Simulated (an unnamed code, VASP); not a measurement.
## C (twisted graphene bilayer, 50.57 deg): VASP beside the unnamed code

One calculation is typed for both programs; each brings its own data sets. How far apart do they land? The cell is taken from a series of runs on this material, whose earlier steps may have relaxed, scaled, displaced or heated it; both programs get it as it stands.

Calculated with the unnamed code; plane waves, with VASP 6.6.1 beside it; PBE with D3(BJ).

### 1. Starting point

The cell holds 148 atoms: 148 C. Its edges and angles: a = 14.964 Å, b = 14.964 Å, c = 15.530 Å, α = 90.0°, β = 90.0°, γ = 120.0°. It derives from C (graphene). As first built, before any earlier steps moved the atoms or strained the cell (in the runner's words): graphene (a = 2.46 A) under graphene (a = 2.46 A), bilayer, commensurate cell of 37 unit cells a layer, twist 50.57 deg; facing atoms 3.53 A apart;; minimised with a classical potential. Vacuum lies along c.

### 2. VASP: single point, PBE with D3(BJ)

A single point takes one fixed geometry, so differences don't come from the geometry; what else differs is listed under the comparison.

Lines of VASP's logs that name or quote its potential files are left out.

Contents of INCAR:

```
SYSTEM = C
PREC = Accurate
ENCUT = 520
EDIFF = 1E-06
NELM = 120
ISMEAR = 0
SIGMA = 0.05
LREAL = Auto
ALGO = Normal
GGA = PE
IVDW = 12
NBANDS = 399
LORBIT = 11
LWAVE = .FALSE.
LCHARG = .FALSE.
ISIF = 2
LASPH = .TRUE.
GGA_COMPAT = .FALSE.
EFERMI = MIDGAP
```

Contents of POSCAR:

```
C
1.0
   14.9636000000      0.0000000000      0.0000000000
   -7.4818000000     12.9588600000      0.0000000000
    0.0000000000      0.0000000000     15.5300000000
C
148
Direct
    0.1171300000      0.8288400000      0.3904400000
    0.1261400000      0.7387500000      0.3905600000
    0.1982000000      0.0180300000      0.3903800000
    0.2072200000      0.9279500000      0.3904500000
    0.1441400000      0.5585600000      0.3906300000
    0.1531400000      0.4684700000      0.3906300000
    0.2252400000      0.7477600000      0.3906000000
    0.2342400000      0.6576600000      0.3906800000
    0.3063100000      0.9369500000      0.3905400000
    0.3153200000      0.8468600000      0.3906300000
    0.0900800000      0.0991000000      0.3902900000
    0.0991000000      0.0090200000      0.3902900000
    0.1711600000      0.2882900000      0.3904400000
    0.1801700000      0.1982000000      0.3903800000
    0.2522400000      0.4774800000      0.3906000000
    0.2612500000      0.3873900000      0.3905600000
    0.3333300000      0.6666700000      0.3906500000
    0.3423400000      0.5765700000      0.3906800000
    0.4144200000      0.8558600000      0.3906300000
    0.4234300000      0.7657600000      0.3906800000
    0.4954900000      0.0450500000      0.3906300000
    0.5045100000      0.9549500000      0.3906300000
    0.2792700000      0.2072200000      0.3904500000
    0.2882900000      0.1171300000      0.3904400000
    0.3603500000      0.3964000000      0.3905800000
    0.3693600000      0.3063100000      0.3905400000
    0.4414400000      0.5855800000      0.3906300000
    0.4504500000      0.4954900000      0.3906300000
    0.5225200000      0.7747600000      0.3906000000
    0.5315300000      0.6846800000      0.3906300000
[... 112 atom lines left out ...]
    0.0630500000      0.6936900000      0.6094600000
    0.0720500000      0.7927800000      0.6095500000
    0.9549500000      0.5045100000      0.6093700000
    0.9639500000      0.6036000000      0.6094200000
    0.9819700000      0.8018000000      0.6096200000
    0.9909800000      0.9009000000      0.6097100000
```

Contents of KPOINTS:

```
Automatic mesh
0
Gamma
1 1 1
0 0 0
```

PAW data sets: C (PBE family, release 64).

Launch:

```sh
> export OMP_NUM_THREADS=4
> mpirun -np 1 vasp_gam
```

Output:

```text
[banner, memory and clock lines left out]
running    1 mpi-ranks, on    1 nodes
[...]
Offloading initialized ...    1 GPUs detected
[...]
LDA part: xc-table for (Slater+PW92), standard interpolation
 POSCAR, INCAR and KPOINTS ok, starting setup
[...]
entering main loop
       N       E                     dE             d eps       ncg     rms          rms(c)
DAV:   1     0.636018844371E+04    0.63602E+04   -0.28948E+05   814   0.133E+03
DAV:   2    -0.533121272032E+03   -0.68933E+04   -0.65877E+04  1220   0.326E+02
DAV:   3    -0.142555056480E+04   -0.89243E+03   -0.88509E+03   956   0.126E+02
DAV:   4    -0.145819906816E+04   -0.32649E+02   -0.32534E+02  1036   0.275E+01
[...]
DAV:  20    -0.136646588423E+04   -0.32781E-05   -0.11621E-07   548   0.456E-04    0.191E-04
DAV:  21    -0.136646588526E+04   -0.10342E-05   -0.49682E-08   492   0.287E-04    0.502E-05
DAV:  22    -0.136646588538E+04   -0.12173E-06   -0.13304E-08   596   0.158E-04
   1 F= -.13840836E+04 E0= -.13840836E+04  d E =0.000000E+00
```

Parts of OUTCAR (step 2):

```text
  FREE ENERGIE OF THE ION-ELECTRON SYSTEM (eV)
  ---------------------------------------------------
  free  energy   TOTEN  =     -1384.0835741073 eV

  energy  without entropy=    -1384.0835741073  energy(sigma->0) =    -1384.08357411
```

### 3. The unnamed code: single point, PBE with D3(BJ)

The unnamed code runs on its default PAW (the set named soft_2) files.

The same cell, functional, mesh and smearing now go to the unnamed code, which takes its cutoff from its data sets.

Contents of input.yaml:

```yaml
crystal:
  lattice:
    - [14.9636, 0.0, 0.0]
    - [-7.4818, 12.95886, 0.0]
    - [0.0, 0.0, 15.53]
  atoms:
    - { symbol: C, position: [0.11713, 0.82884, 0.39044] }
    - { symbol: C, position: [0.12614, 0.73875, 0.39056] }
    - { symbol: C, position: [0.1982, 0.01803, 0.39038] }
    - { symbol: C, position: [0.20722, 0.92795, 0.39045] }
    - { symbol: C, position: [0.14414, 0.55856, 0.39063] }
    - { symbol: C, position: [0.15314, 0.46847, 0.39063] }
    - { symbol: C, position: [0.22524, 0.74776, 0.3906] }
    - { symbol: C, position: [0.23424, 0.65766, 0.39068] }
    - { symbol: C, position: [0.30631, 0.93695, 0.39054] }
    - { symbol: C, position: [0.31532, 0.84686, 0.39063] }
    - { symbol: C, position: [0.09008, 0.0991, 0.39029] }
    - { symbol: C, position: [0.0991, 0.00902, 0.39029] }
    - { symbol: C, position: [0.17116, 0.28829, 0.39044] }
    - { symbol: C, position: [0.18017, 0.1982, 0.39038] }
    - { symbol: C, position: [0.25224, 0.47748, 0.3906] }
    - { symbol: C, position: [0.26125, 0.38739, 0.39056] }
    - { symbol: C, position: [0.33333, 0.66667, 0.39065] }
    - { symbol: C, position: [0.34234, 0.57657, 0.39068] }
    - { symbol: C, position: [0.41442, 0.85586, 0.39063] }
    - { symbol: C, position: [0.42343, 0.76576, 0.39068] }
    - { symbol: C, position: [0.49549, 0.04505, 0.39063] }
    - { symbol: C, position: [0.50451, 0.95495, 0.39063] }
    - { symbol: C, position: [0.27927, 0.20722, 0.39045] }
    - { symbol: C, position: [0.28829, 0.11713, 0.39044] }
    - { symbol: C, position: [0.36035, 0.3964, 0.39058] }
    - { symbol: C, position: [0.36936, 0.30631, 0.39054] }
    - { symbol: C, position: [0.44144, 0.58558, 0.39063] }
    - { symbol: C, position: [0.45045, 0.49549, 0.39063] }
    - { symbol: C, position: [0.52252, 0.77476, 0.3906] }
    - { symbol: C, position: [0.53153, 0.68468, 0.39063] }
[... 112 atom lines left out ...]
    - { symbol: C, position: [0.06305, 0.69369, 0.60946] }
    - { symbol: C, position: [0.07205, 0.79278, 0.60955] }
    - { symbol: C, position: [0.95495, 0.50451, 0.60937] }
    - { symbol: C, position: [0.96395, 0.6036, 0.60942] }
    - { symbol: C, position: [0.98197, 0.8018, 0.60962] }
    - { symbol: C, position: [0.99098, 0.9009, 0.60971] }
kpoints:
  mp_grid: { grid: [1, 1, 1] }
hamiltonian:
  xc: pbe
  dispersion: d3bj
scf:
  occupations: { method: gaussian, width: 0.05 }
output:
  forces: true
  populations: intrinsic
  dos:
    method: { smearing: { sigma: 0.1 } }
    de: 0.1
    projected:
      site_lists:
        C: [C]
        layer_1: [0, 1, 2, 3, 4, 5, 6, 7, 8, 9, 10, 11, 12, 13, 14, 15, 16, 17, 18, 19, 20, 21, 22, 23, 24, 25, 26, 27, 28, 29, 30, 31, 32, 33, 34, 35, 36, 37, 38, 39, 40, 41, 42, 43, 44, 45, 46, 47, 48, 49, 50, 51, 52, 53, 54, 55, 56, 57, 58, 59, 60, 61, 62, 63, 64, 65, 66, 67, 68, 69, 70, 71, 72, 73]
        layer_2: [74, 75, 76, 77, 78, 79, 80, 81, 82, 83, 84, 85, 86, 87, 88, 89, 90, 91, 92, 93, 94, 95, 96, 97, 98, 99, 100, 101, 102, 103, 104, 105, 106, 107, 108, 109, 110, 111, 112, 113, 114, 115, 116, 117, 118, 119, 120, 121, 122, 123, 124, 125, 126, 127, 128, 129, 130, 131, 132, 133, 134, 135, 136, 137, 138, 139, 140, 141, 142, 143, 144, 145, 146, 147]
  eigenvalues: true
  write_density: true
  write_potential: true
  volumetric_format: npy
```

Launch:

```sh
> dft run input.yaml --threads 8 --pin off --max-ram 15872MiB --backend cpu --events-out ev --progress --plain --runs-dir out
```

Output:

```text
Warning: the atoms were moved onto the symmetric positions of the space group found under crystal.symmetry.tolerance 1.0e-5 (fractional; no operation is sought that the atoms, as they stand in a round, miss by more than twice it, and no atom is moved by as much as it), and the run uses the moved positions. Before a round's move an operation carried an atom to 1.50e-4 Å from where it should land, the largest such dist [...]
[...]
atom 131  C     -0.00509545    -0.00210897     0.03396076
  atom 132  C     -0.00437415     0.00335831     0.03396076
  atom 133  C      0.00547378     0.00599514     0.01065137
  atom 134  C     -0.01303421    -0.01269389     0.02534453
  atom 135  C     -0.00290995     0.01233548     0.00988148
  atom 136  C     -0.00292558    -0.01850412     0.02505293
  atom 137  C     -0.00560567     0.01619715     0.01931022
  atom 138  C      0.00820110    -0.01530875     0.01854687
  atom 139  C     -0.00047201     0.01085939     0.02791498
  atom 140  C      0.00686824    -0.00424987     0.01811585
  atom 141  C      0.00207671    -0.00397908     0.02337052
  atom 142  C     -0.00436878    -0.01176759     0.03123832
  atom 143  C     -0.00686824     0.00424987     0.01811585
  atom 144  C      0.00047201    -0.01085939     0.02791498
  atom 145  C     -0.00820110     0.01530875     0.01854687
  atom 146  C      0.00560567    -0.01619715     0.01931022
  atom 147  C     -0.01237543    -0.00210032     0.03123832
  atom 148  C     -0.00072131    -0.00546727     0.03396076
  max |Σ_I F_I| component: 4.44e-16 eV/Å
--- Band table (eV) ---
  k-point 0: bands = ["-19.0167", "-18.8809", "-18.3763", "-18.3756", "-18.3756", "-18.3745", "-18.3745", "-18.3740", "-18.2453", "-18.2450", "-18.2450", "-18.2443", "-18.2443", "-18.2442", "-17.1067", "-17.1067", "-17.1066", "-17.1066", "-17.1065", "-17.1065", "-16.9866", "-16.9866", "-16.9866", "-16.9866", "-16.9864", "-16.9864", "-16.4826", "-16.4826", "-16.4825", "-16.4824", "-16.4824", "-16.4822", "-16.3676", "- [...]
--- intrinsic populations: 148 sites ---
  site symbol       q [e]
     0      C      3.9997
     1      C      4.0005
     2      C      4.0001
     3      C      4.0002
     4      C      3.9991
     5      C      4.0008
     6      C      3.9991
     7      C      4.0011
     8      C      3.9997
     9      C      4.0008
    10      C      4.0001
    11      C      4.0001
    12      C      3.9997
    13      C      4.0001
    14      C      3.9991
    15      C      4.0005
    16      C      3.9987
    17      C      4.0011
    18      C      3.9991
    19      C      4.0011
    20      C      4.0003
    21      C      4.0003
    22      C      4.0002
    23      C      3.9997
[...]
140      C      3.9997
   141      C      4.0001
   142      C      3.9997
   143      C      4.0002
   144      C      4.0003
   145      C      3.9998
   146      C      4.0001
   147      C      4.0001
  spilling = 0.000000 (of n_electrons = 592.000000)
```

Elapsed: 37 s, on 8 threads of Arm Neoverse V2, shared host; peak memory 3.8 GiB.

### 4. Comparison

Known differences besides the potentials themselves: the unnamed code takes its cutoff from its data sets, VASP runs at 520 eV. Total energies have different zeros and are not compared.

Compared:

```tsv
quantity	unnamed code	VASP	difference
gap on the k mesh (eV)	2.701	2.700	+0.001
```

The largest component of a force difference here is 12 meV/Å. A gap on the mesh is an upper bound, since the band edges may lie between its points. Where the cell holds vacuum, a pressure given here is an average over it and none of the material.

### 5. Outcome

```json
{
  "difference in gap on the k mesh (single point, PBE with D3(BJ))": "9.0e-4 eV"
}
```

**Reading.** The difference in gap on the k mesh is 9.0e-4 eV (single point, PBE with D3(BJ)), within the 0.08 eV picked in this series as the mark of a large difference. How closely two codes agree says nothing of how well the functional describes the real material.

[Lines on the potential files, build, host, timing and source positions are cut from VASP's logs without a mark.]

[Logs are printed without paths, hosts, clocks, repeated set-up lines and the standing remarks that a program may print on its own settings, such as how far it seeks lower states.]

[Hosts, paths, dates, database ids (printed as entryN), source tags and the programs' standing remarks are cut or masked in the printed files.]

[VASP runs that did not converge can be left out without a line of their own.]
